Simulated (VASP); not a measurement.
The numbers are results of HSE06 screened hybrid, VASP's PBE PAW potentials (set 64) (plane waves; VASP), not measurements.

The input files of a VASP run:

File KPOINTS:
```
Automatic mesh
0
Gamma
1 1 1
```

File POSCAR:
```
NSi64
1
   10.9370747000     0.0000000000     0.0000000000
    0.0000000000    10.9370747000     0.0000000000
    0.0000000000     0.0000000000    10.9370747000
Si N
64 1
Direct
  0.5009572912   0.9971594725   0.9969134670
  0.6295862610   0.1201357121   0.1203378244
  0.7527888669   0.2487288338   0.9972300884
  0.8714695003   0.3751702124   0.1221323875
  0.7525802481   0.9971213065   0.2492817170
  0.8713749803   0.1226377551   0.3751936283
  0.0010279454   0.9973832323   0.9973769176
  0.1234399017   0.1236549345   0.1233695151
  0.2501359713   0.2496246454   0.0013846256
  0.3774455817   0.3724407556   0.1265327168
  0.5002103715   0.5000250582   0.0017226130
  0.6264641933   0.6266614803   0.1233679308
  0.7527261468   0.7487823528   0.9972429949
  0.8777041132   0.8722033781   0.1242090196
  0.2502287220   0.0014331027   0.2491510637
  0.3773162695   0.1260734119   0.3723765048
  0.5057409823   0.2436966220   0.2441161519
  0.6237820318   0.3721593098   0.3720803961
  0.7482602276   0.4995617160   0.2489797407
  0.8725992667   0.6241961542   0.3747130463
  0.5001127453   0.0015965333   0.5000777150
  0.6265441757   0.1235883003   0.6261874748
  0.7484692871   0.2496810814   0.4997936375
  0.8727562318   0.3748653550   0.6252396610
  0.7526954923   0.9970726130   0.7479406387
  0.8774320282   0.1236607285   0.8719549156
  0.0022086301   0.4987505758   0.0028401760
  0.1295925424   0.6200224984   0.1336555890
  0.2506420544   0.7477473420   0.0030504693
  0.3746831769   0.8784338033   0.1220793511
  0.9885486573   0.2431284534   0.2430207728
  0.1037235194   0.3668985099   0.3671102400
  0.2672877418   0.4822076701   0.2762053851
  0.3829631173   0.6458928668   0.3664990180
  0.5068387716   0.7614583881   0.2428577422
  0.6269013807   0.8785965504   0.3753819233
  0.0023404030   0.0032788082   0.4983114363
  0.1299305646   0.1338109918   0.6196526200
  0.2672051788   0.2754844726   0.4826776920
  0.3833035310   0.3664258773   0.6459965701
  0.4741422406   0.4821609462   0.4822827691
  0.6159226062   0.6199857734   0.6202675239
  0.7460075611   0.7471971610   0.4984634069
  0.8772486410   0.8723244600   0.6231279383
  0.2506504160   0.0033383153   0.7480281922
  0.3745473138   0.1225818447   0.8785247214
  0.5072746440   0.2429009191   0.7616483332
  0.6272933867   0.3752974550   0.8791161458
  0.7460809619   0.4987297097   0.7480579550
  0.8773055417   0.6242706112   0.8722595667
  0.0019646969   0.7474868362   0.2521454390
  0.1254336355   0.8768460068   0.3745680530
  0.9971407788   0.4980851753   0.4984912158
  0.1304725681   0.6196321875   0.6192393485
  0.2520594381   0.7526065763   0.4982081368
  0.3750152481   0.8771416401   0.6252738296
  0.0019298448   0.2514643569   0.7477035183
  0.1251706321   0.3747014496   0.8764647260
  0.2517927918   0.4980966990   0.7521138698
  0.3747412092   0.6247695447   0.8768481716
  0.4979765212   0.7477619145   0.7480057230
  0.6261422739   0.8723151195   0.8719664537
  0.0043878491   0.7454645477   0.7449481878
  0.1253333200   0.8726642393   0.8724936883
  0.3229307771   0.4267026453   0.4272307091
```

### INCAR
```
! general
SYSTEM  =NSi64
PREC    =Normal
ENCUT   =400   ! plane-wave cut-off (eV)
LREAL   =Auto   ! projection in real space or not
LASPH   =T   ! aspherical one-centre terms
ISYM    =0

! electronic loop
EDIFF   =1E-5   ! SCF stop (eV)
NELM    =50   ! most electronic steps
NELMIN  =4
ALGO    =Normal

! smearing
ISMEAR  =0
SIGMA   =0.05

! functional
GGA     =PE
LHFCALC =T
AEXX    =0.25
HFSCREEN=0.2   ! 1/Angstrom
PRECFOCK=Fast

! spin
ISPIN   =2
MAGMOM  =65*0.0154
NUPDOWN =1

! ions
ISIF    =0

! output
LWAVE   =F
LCHARG  =F
LORBIT  =10
```

POTCAR, in this order: Si N (PBE.64 set). Program: vasp_gam. Read from the step before: WAVECAR.

The resulting files:

### OUTCAR
```
 ion  position               nearest neighbor table
   1  0.501  0.997  0.997-  30 2.34  46 2.34  62 2.37   2 2.37
   2  0.630  0.120  0.120-  17 2.34   3 2.37   5 2.37   1 2.37
   3  0.753  0.249  0.997-   4 2.34  48 2.34   2 2.37  26 2.37
   4  0.871  0.375  0.122-   3 2.34  31 2.34  27 2.36  19 2.36
   5  0.753  0.997  0.249-   6 2.34  36 2.34   2 2.37  14 2.37
   6  0.871  0.123  0.375-  31 2.34   5 2.34  37 2.36  23 2.37
   7  0.001  0.997  0.997-  64 2.36   8 2.37  26 2.37  14 2.37
   8  0.123  0.124  0.123-  31 2.37   9 2.37   7 2.37  15 2.37
   9  0.250  0.250  0.001-  46 2.36   8 2.37  58 2.37  10 2.37
  10  0.377  0.372  0.127-  33 2.36  17 2.37  11 2.37   9 2.37
  11  0.500  0.500  0.002-  48 2.36  12 2.37  60 2.37  10 2.37
  12  0.626  0.627  0.123-  35 2.36  13 2.37  19 2.37  11 2.37
  13  0.753  0.749  0.997-  50 2.36  12 2.37  14 2.37  62 2.37
  14  0.878  0.872  0.124-   5 2.37   7 2.37  13 2.37  51 2.38
  15  0.250  0.001  0.249-  30 2.37  52 2.37   8 2.37  16 2.37
  16  0.377  0.126  0.372-  39 2.36  17 2.37  15 2.37  21 2.37
  17  0.506  0.244  0.244-   2 2.34  16 2.37  18 2.37  10 2.37
  18  0.624  0.372  0.372-  41 2.36  17 2.37  23 2.37  19 2.37
  19  0.748  0.500  0.249-   4 2.36  12 2.37  20 2.37  18 2.37
  20  0.873  0.624  0.375-  43 2.36  53 2.36  19 2.37  51 2.37
  21  0.500  0.002  0.500-  36 2.36  22 2.37  56 2.37  16 2.37
  22  0.627  0.124  0.626-  23 2.36  25 2.36  21 2.37  47 2.37
  23  0.748  0.250  0.500-  22 2.36   6 2.37  24 2.37  18 2.37
  24  0.873  0.375  0.625-  49 2.36  53 2.36  23 2.37  57 2.37
  25  0.753  0.997  0.748-  44 2.36  22 2.36  62 2.37  26 2.37
  26  0.877  0.124  0.872-   3 2.37   7 2.37  25 2.37  57 2.38
  27  0.002  0.499  0.003-  58 2.36   4 2.36  28 2.40  50 2.41
  28  0.130  0.620  0.134-  51 2.36  29 2.40  27 2.40  33 2.64
  29  0.251  0.748  0.003-  60 2.36  30 2.36  28 2.40  64 2.40
  30  0.375  0.878  0.122-   1 2.34  35 2.34  29 2.36  15 2.37
  31  0.989  0.243  0.243-  32 2.29   6 2.34   4 2.34   8 2.37
  32  0.104  0.367  0.367-  31 2.29  53 2.34  33 2.40  39 2.41
  33  0.267  0.482  0.276-  65 1.86  10 2.36  32 2.40  34 2.40  28 2.64
  34  0.383  0.646  0.366-  35 2.29  55 2.34  33 2.40  41 2.41
  35  0.507  0.761  0.243-  34 2.29  36 2.34  30 2.34  12 2.36
  36  0.627  0.879  0.375-  35 2.34   5 2.34  43 2.36  21 2.36
  37  0.002  0.003  0.498-  52 2.36   6 2.36  38 2.40  44 2.41
  38  0.130  0.134  0.620-  57 2.36  37 2.40  45 2.40  39 2.63
  39  0.267  0.275  0.483-  65 1.86  16 2.36  40 2.41  32 2.41  38 2.63
...
```

File OSZICAR:
```
       N       E                     dE             d eps       ncg     rms          rms(c)
DAV:   1    -0.403673804932E+03   -0.40367E+03   -0.12729E+01   656   0.808E+00    0.193E+01
DAV:   2    -0.403811172414E+03   -0.13737E+00   -0.41584E-01   708   0.135E+00    0.126E+01
DAV:   3    -0.403823581326E+03   -0.12409E-01   -0.65478E-02   708   0.529E-01    0.758E+00
DAV:   4    -0.403820920511E+03    0.26608E-02   -0.35674E-02   704   0.345E-01    0.440E+00
DAV:   5    -0.403819347718E+03    0.15728E-02   -0.49978E-03   752   0.145E-01    0.255E+00
DAV:   6    -0.403818690606E+03    0.65711E-03   -0.29778E-03   696   0.101E-01    0.145E+00
DAV:   7    -0.403818530955E+03    0.15965E-03   -0.83221E-04   720   0.535E-02    0.835E-01
DAV:   8    -0.403818530191E+03    0.76423E-06   -0.67959E-04   736   0.408E-02    0.472E-01
DAV:   9    -0.403818594222E+03   -0.64031E-04   -0.46748E-04   704   0.271E-02    0.268E-01
DAV:  10    -0.403818649048E+03   -0.54826E-04   -0.36422E-04   720   0.221E-02    0.152E-01
DAV:  11    -0.403818712280E+03   -0.63232E-04   -0.36047E-04   704   0.204E-02    0.888E-02
DAV:  12    -0.403818767550E+03   -0.55270E-04   -0.31033E-04   696   0.175E-02    0.553E-02
DAV:  13    -0.403818819519E+03   -0.51969E-04   -0.29913E-04   708   0.175E-02    0.381E-02
DAV:  14    -0.403818866905E+03   -0.47386E-04   -0.26795E-04   680   0.159E-02    0.300E-02
DAV:  15    -0.403818909898E+03   -0.42994E-04   -0.24799E-04   712   0.155E-02    0.266E-02
DAV:  16    -0.403818948946E+03   -0.39048E-04   -0.22471E-04   672   0.145E-02    0.247E-02
DAV:  17    -0.403818984080E+03   -0.35134E-04   -0.20425E-04   680   0.139E-02    0.233E-02
DAV:  18    -0.403819015785E+03   -0.31705E-04   -0.18423E-04   672   0.132E-02    0.221E-02
DAV:  19    -0.403819044167E+03   -0.28382E-04   -0.16538E-04   648   0.125E-02    0.210E-02
DAV:  20    -0.403819069507E+03   -0.25340E-04   -0.14812E-04   640   0.119E-02    0.198E-02
DAV:  21    -0.403819092010E+03   -0.22502E-04   -0.13174E-04   624   0.113E-02    0.188E-02
DAV:  22    -0.403819111969E+03   -0.19959E-04   -0.11784E-04   616   0.107E-02    0.177E-02
DAV:  23    -0.403819129611E+03   -0.17643E-04   -0.10356E-04   592   0.100E-02    0.167E-02
DAV:  24    -0.403819145141E+03   -0.15530E-04   -0.91748E-05   560   0.951E-03    0.156E-02
DAV:  25    -0.403819158809E+03   -0.13668E-04   -0.80852E-05   568   0.899E-03    0.147E-02
DAV:  26    -0.403819170786E+03   -0.11978E-04   -0.70888E-05   520   0.841E-03    0.138E-02
DAV:  27    -0.403819181280E+03   -0.10493E-04   -0.62222E-05   504   0.795E-03    0.129E-02
DAV:  28    -0.403819190439E+03   -0.91591E-05   -0.54226E-05   472   0.747E-03
   1 F= -.40381919E+03 E0= -.40381919E+03  d E =-.276447E-06  mag=     1.0000
```

File OUTCAR:
```
------------------------ aborting loop because EDIFF is reached ----------------------------------------
  volume of cell :     1308.29
      direct lattice vectors                 reciprocal lattice vectors
    10.937074700  0.000000000  0.000000000     0.091432127  0.000000000  0.000000000
     0.000000000 10.937074700  0.000000000     0.000000000  0.091432127  0.000000000
     0.000000000  0.000000000 10.937074700     0.000000000  0.000000000  0.091432127
 POSITION                                       TOTAL-FORCE (eV/Angst)
 -----------------------------------------------------------------------------------
      5.47901     10.90601     10.90332         0.020510      0.013766      0.017013
      6.88583      1.31393      1.31614         0.037302      0.035502      0.018580
      8.23331      2.72037     10.90678        -0.033907     -0.012181      0.003248
      9.53133      4.10326      1.33577         0.036485     -0.046232      0.017956
      8.23103     10.90559      2.72641        -0.030684      0.006768     -0.024764
      9.53029      1.34130      4.10352         0.029755      0.002121     -0.037889
      0.01124     10.90845     10.90839        -0.018302      0.000388      0.011410
      1.35007      1.35242      1.34930         0.009756     -0.014725     -0.008877
      2.73576      2.73016      0.01514        -0.019661      0.015238      0.005842
      4.12815      4.07341      1.38390         0.067998     -0.002108     -0.005614
      5.47084      5.46881      0.01884        -0.046914     -0.003193      0.020209
      6.85169      6.85384      1.34928         0.017563     -0.020111     -0.014981
      8.23262      8.18949     10.90692        -0.011411      0.001678      0.004452
      9.59952      9.53935      1.35848         0.037865      0.013384      0.011725
      2.73677      0.01567      2.72498        -0.020949     -0.000618      0.001012
      4.12674      1.37887      4.07271         0.062425      0.012887     -0.001350
      5.53133      2.66533      2.66992        -0.074775     -0.006019     -0.008264
      6.82235      4.07033      4.06947        -0.006480     -0.006664     -0.027284
      8.18378      5.46374      2.72311        -0.004576      0.016046      0.014852
      9.54368      6.82688      4.09826         0.061360     -0.010145      0.008597
      5.46977      0.01746      5.46939        -0.031991      0.007662     -0.009210
      6.85256      1.35169      6.84866         0.008715     -0.009993      0.008474
      8.18606      2.73078      5.46628        -0.002003     -0.003483      0.018167
      9.54540      4.09993      6.83829         0.053939     -0.004027     -0.040975
      8.23229     10.90506      8.18028        -0.011672      0.003433      0.011553
      9.59654      1.35249      9.53664         0.043523      0.028753      0.011791
      0.02416      5.45487      0.03106        -0.029089      0.003471     -0.003081
      1.41736      6.78123      1.46180         0.032329      0.075303     -0.042042
      2.74129      8.17817      0.03336        -0.068357      0.025735     -0.019750
      4.09794      9.60750      1.33519        -0.014159      0.001573     -0.004890
     10.81183      2.65911      2.65794         0.026014      0.013281     -0.027344
      1.13443      4.01280      4.01511         0.172849      0.051030      0.126574
      2.92335      5.27394      3.02088         0.074478     -0.001853      0.173589
      4.18850      7.06418      4.00843        -0.089151     -0.063655     -0.090643
      5.54333      8.32813      2.65615         0.050668      0.023038      0.019224
      6.85647      9.60928      4.10558         0.021653      0.006836     -0.025360
      0.02560      0.03586      5.45007        -0.043759     -0.033007      0.055232
      1.42106      1.46350      6.77719         0.053666     -0.038428      0.029753
      2.92244      3.01299      5.27908         0.001880      0.184341      0.057790
      4.19222      4.00763      7.06531        -0.159277     -0.112923     -0.088007
      5.18573      5.27343      5.27476        -0.246996     -0.304489     -0.322883
      6.73639      6.78083      6.78391         0.089482      0.221862      0.192414
      8.15914      8.17215      5.45173        -0.026493     -0.005497     -0.071188
      9.59453      9.54068      6.81520         0.061713      0.008262      0.025338
      2.74138      0.03651      8.18124        -0.091535     -0.035757      0.015107
      4.09645      1.34069      9.60849         0.007146     -0.015558     -0.009366
      5.54810      2.65663      8.33020         0.053004      0.045060     -0.000434
      6.86075      4.10466      9.61496        -0.003810     -0.046656     -0.003196
      8.15994      5.45464      8.18157        -0.025858     -0.086436     -0.029534
      9.59516      6.82769      9.53997         0.055798      0.027016      0.002227
      0.02149      8.17532      2.75773        -0.074324      0.022723     -0.014074
      1.37188      9.59013      4.09668        -0.008978     -0.009458     -0.045436
     10.90580      5.44759      5.45204        -0.055778      0.030503     -0.011050
      1.42699      6.77696      6.77267        -0.006244     -0.042310     -0.017708
      2.75679      8.23131      5.44894         0.009794      0.054205      0.056243
      4.10157      9.59336      6.83867         0.013338     -0.004428     -0.016767
      0.02111      2.75028      8.17769        -0.063889     -0.008967      0.025680
      1.36900      4.09814      9.58596         0.002034     -0.044754     -0.008311
      2.75388      5.44772      8.22593         0.032171      0.068226      0.049712
      4.09857      6.83315      9.59015         0.015967     -0.021192      0.007785
      5.44641      8.17833      8.18099        -0.088654      0.010484      0.019742
      6.84816      9.54058      9.53676         0.068765      0.004122     -0.000372
      0.04799      8.15320      8.14755        -0.041943      0.007885      0.011351
      1.37078      9.54439      9.54253         0.099926      0.016007      0.003181
      3.53192      4.66688      4.67265         0.021752     -0.043722     -0.025181
 -----------------------------------------------------------------------------------
    total drift:                                0.025876     -0.033006     -0.002259
  FREE ENERGIE OF THE ION-ELECTRON SYSTEM (eV)
  ---------------------------------------------------
  free  energy   TOTEN  =      -403.8191904389 eV

  energy  without entropy=     -403.8191901624  energy(sigma->0) =     -403.81919030

  exchange ACFDT corr.  =         0.00000000  see jH, gK, PRB 81, 115126

 total charge

# of ion       s       p       d       tot
------------------------------------------
    1        0.749   0.975   0.000   1.724
    2        0.749   0.969   0.000   1.718
    3        0.749   0.975   0.000   1.725
    4        0.749   0.975   0.000   1.725
    5        0.749   0.975   0.000   1.724
    6        0.750   0.975   0.000   1.725
    7        0.748   0.964   0.000   1.713
    8        0.748   0.964   0.000   1.712
    9        0.749   0.964   0.000   1.712
   10        0.751   0.965   0.000   1.717
   11        0.749   0.964   0.000   1.712
   12        0.748   0.966   0.000   1.714
   13        0.748   0.964   0.000   1.713
   14        0.750   0.957   0.000   1.707
   15        0.748   0.964   0.000   1.712
   16        0.751   0.966   0.000   1.717
   17        0.752   0.968   0.000   1.720
   18        0.751   0.967   0.000   1.718
   19        0.749   0.964   0.000   1.712
   20        0.749   0.965   0.000   1.714
   21        0.748   0.964   0.000   1.713
   22        0.748   0.965   0.000   1.714
   23        0.749   0.963   0.000   1.712
...
```
(Selected blocks of OUTCAR.)

File OUTCAR:
```
 val. band max:        5.7359790525   @ k =   0.0000   0.0000   0.0000

 cond. band min:       6.0755839980   @ k =   0.0000   0.0000   0.0000


 Fermi energy:         5.9057814539

 spin component 1

 k-point     1 :       0.0000    0.0000    0.0000
  band No.  band energies     occupation
      1     -12.5515      1.00000
      2      -7.7584      1.00000
      3      -6.7328      1.00000
      4      -6.7276      1.00000
      5      -6.6555      1.00000
      6      -6.6298      1.00000
      7      -6.6193      1.00000
      8      -6.3568      1.00000
      9      -5.8600      1.00000
     10      -5.8577      1.00000
     11      -5.6652      1.00000
     12      -5.6633      1.00000
     13      -5.6289      1.00000
     14      -5.6194      1.00000
     15      -5.5955      1.00000
     16      -5.5913      1.00000
     17      -5.5715      1.00000
     18      -5.5469      1.00000
     19      -5.5246      1.00000
     20      -5.3763      1.00000
     21      -5.3746      1.00000
     22      -5.3633      1.00000
     23      -5.3014      1.00000
     24      -4.6007      1.00000
     25      -3.8067      1.00000
     26      -3.7972      1.00000
     27      -3.2996      1.00000
     28      -3.2972      1.00000
     29      -3.2782      1.00000
     30      -3.2464      1.00000
     31      -3.2430      1.00000
     32      -3.2338      1.00000
     33      -3.1606      1.00000
     34      -3.1535      1.00000
     35      -3.1533      1.00000
     36      -3.1212      1.00000
     37      -3.1131      1.00000
     38      -3.1087      1.00000
     39      -3.0993      1.00000
     40      -3.0332      1.00000
     41      -3.0258      1.00000
     42      -2.8897      1.00000
     43      -2.3549      1.00000
     44      -2.2669      1.00000
     45      -2.2634      1.00000
     46      -1.9700      1.00000
     47      -1.1998      1.00000
     48      -1.1775      1.00000
     49      -0.8364      1.00000
...
```

This is a single point with the ions held fixed, not a relaxation; forces of up to 0.51 eV/Å remain.  The supercell is sampled at Γ alone, which is coarse: total energies, pressure and levels can be off, energies of defects by several tenths of an eV.

The cell is a supercell with a defect, built from Si (diamond): N_i, a neutral nitrogen interstitial. Here N sits between Si atoms that all stay near their lattice sites; this is not the split interstitial, in which N and Si share a site and which is known as the lowest form. The cell's shape comes from a PBE relaxation.
